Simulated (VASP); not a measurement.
A convergence study with VASP on As (a7): one setting is varied, all else stays as given below, so the limit is that of these other settings.

```
As
1.0
    3.68036    -1.88000     0.00000
    3.68036     1.88000     0.00000
    2.72002     0.00000     3.11142
As
2
Direct
  0.22700   0.22700   0.22700
  0.77300   0.77300   0.77300
```

Computed with PBE GGA, VASP's PBE PAW potentials (set 64) (plane waves; VASP). The tightest run used: 550 eV cut-off, 21×21×21 Γ-centred mesh, tetrahedra with Blöchl corrections, potentials As.

### Question
The settings run are 3×3×3 mesh; 4×4×4 mesh; 5×5×5 mesh; 6×6×6 mesh; 7×7×7 mesh; 8×8×8 mesh; 9×9×9 mesh; 10×10×10 mesh; 11×11×11 mesh; 12×12×12 mesh; 13×13×13 mesh; 14×14×14 mesh; 15×15×15 mesh; 16×16×16 mesh; 17×17×17 mesh; 18×18×18 mesh; 19×19×19 mesh; 20×20×20 mesh; 21×21×21 mesh. From which on does the stress (every component) stay within 0.1 GPa of the tightest run?

### Answer
From 14×14×14 mesh on: it is off by 0.07 there and by no more than 0.1 in any finer run, while 13×13×13 mesh is off by 0.16.
| setting | E (eV/atom) | pressure (GPa) | largest force (eV/Å) | irreducible k-points | difference judged (GPa) |
|---|---|---|---|---|---|
| 3×3×3 mesh | -4.7242 | 4.15 | 0.049 | 6 | 3.04 |
| 4×4×4 mesh | -4.6962 | 3.61 | 0.037 | 13 | 1.59 |
| 5×5×5 mesh | -4.6853 | 3.18 | 0.111 | 19 | 1.81 |
| 6×6×6 mesh | -4.6762 | 3.65 | 0.214 | 32 | 0.14 |
| 7×7×7 mesh | -4.6712 | 3.41 | 0.256 | 44 | 0.72 |
| 8×8×8 mesh | -4.6653 | 3.62 | 0.273 | 65 | 0.13 |
| 9×9×9 mesh | -4.6643 | 3.55 | 0.288 | 85 | 0.31 |
| 10×10×10 mesh | -4.6618 | 3.57 | 0.298 | 116 | 0.14 |
| 11×11×11 mesh | -4.6612 | 3.59 | 0.293 | 146 | 0.17 |
| 12×12×12 mesh | -4.6603 | 3.59 | 0.302 | 189 | 0.09 |
| 13×13×13 mesh | -4.6600 | 3.58 | 0.294 | 231 | 0.16 |
| 14×14×14 mesh | -4.6597 | 3.60 | 0.298 | 288 | 0.07 |
| 15×15×15 mesh | -4.6595 | 3.60 | 0.295 | 344 | 0.08 |
| 16×16×16 mesh | -4.6596 | 3.60 | 0.295 | 417 | 0.04 |
| 17×17×17 mesh | -4.6595 | 3.60 | 0.293 | 489 | 0.03 |
| 18×18×18 mesh | -4.6596 | 3.61 | 0.291 | 580 | 0.00 |
| 19×19×19 mesh | -4.6596 | 3.60 | 0.287 | 670 | 0.01 |
| 20×20×20 mesh | -4.6597 | 3.61 | 0.282 | 781 | 0.00 |
| 21×21×21 mesh | -4.6598 | 3.61 | 0.280 | 891 | 0.00 |

Left out are rungs that failed or repeat a setting and relaxations that didn't move; long series are thinned to 24 rows.

The compound is As in the a7 structure. The cell was not relaxed at this level.
